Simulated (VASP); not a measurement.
MnSb (NiAs type) relaxed at rising pressure, in one space group throughout; other phases were not tried. The pressures are those reached. All values below come from LDA (Ceperley-Alder, Perdew-Zunger), VASP's LDA PAW potentials (set 64) (plane waves; VASP 6.6.1).

```csv
P (GPa),V (Å³/atom),k-mesh
-0.06,17.435,9×9×6
5.04,16.668,9×9×6
9.99,16.082,9×9×6
20.00,15.009,9×9×7
30.00,14.461,9×9×7
```

A change of mesh leaves a small step in the series. The magnetic state changes too: the run at -0.06 GPa is ferromagnetic with 2.1 μB on each Mn, while at 20.00 GPa the moments have vanished.

Task: Fit an equation of state and predict the volume at 45.14 GPa.

Result: Least squares on the third-order Birch-Murnaghan form, P = (3B0/2)(y⁷ − y⁵)[1 + (3/4)(B′ − 4)(y² − 1)] with y = (V0/V)^(1/3), gives V0 = 17.496 Å³/atom, B0 = 84 GPa and B′ = 6.5, and so 13.683 Å³/atom. The run gave 13.795 Å³/atom, +0.8 % from the fit. The fit runs across the loss of the moments, so its V0, B0 and B′ are mere fitting parameters, not the constants of either magnetic state, and 45.14 GPa is an extrapolation beyond the last fitted row at 30.00 GPa. A sound equation of state would fit each state by itself.

Pressures at which the relaxation failed are left out.

The compound is MnSb in the NiAs type structure. Every run started from ferromagnetic Mn moments, which were free to change; antiferromagnetic orders were not tried.
